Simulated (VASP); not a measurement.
Data:

```xyz
3
Lattice="1.4685 -2.5435 0.0000 1.4685 2.5435 0.0000 0.0000 0.0000 3.1662" Properties=species:S:1:pos:R:3 pbc="T T T"
Al     0.0000     0.0000     0.0000
B      1.4685     0.8478     1.5831
B      1.4685    -0.8478     1.5831
```

These are LDA (Ceperley-Alder, Perdew-Zunger), VASP's LDA PAW potentials (set 64) (plane waves; VASP) values and carry that method's errors. Numerical set-up: 620 eV cut-off, 12×12×10 Γ-centred mesh, first-order Methfessel-Paxton smearing of 0.10 eV, potentials Al B.

Energy and stress use the plane-wave basis of the starting cell.

**Question.** The ions, cell shape and volume at an external pressure of 20.0 GPa are relaxed. What does this cell relax into?

**Answer.** 
```xyz
3
Lattice="1.4522 -2.5153 0.0000 1.4522 2.5153 0.0000 0.0000 0.0000 3.1082" Properties=species:S:1:pos:R:3 pbc="T T T"
Al     1.4522    -2.5153     0.0000
B      1.4522     0.8384     1.5541
B      1.4522    -0.8384     1.5541
```
Space group P6/mmm (191), at a tolerance of 0.03 Å.

**Question.** How do energy and volume change from the first to the last step?

**Answer.** The energy (σ→0) changes by +29.1 meV/atom and the volume by -4.0 %, in 4 ionic steps.

The compound is AlB2 in the AlB2 type structure. This run relaxes it under an external pressure of 20 GPa. Symmetry was kept, so distortions that lower it aren't found. The electron count is odd and the run is not spin-polarised, which forces a metal.
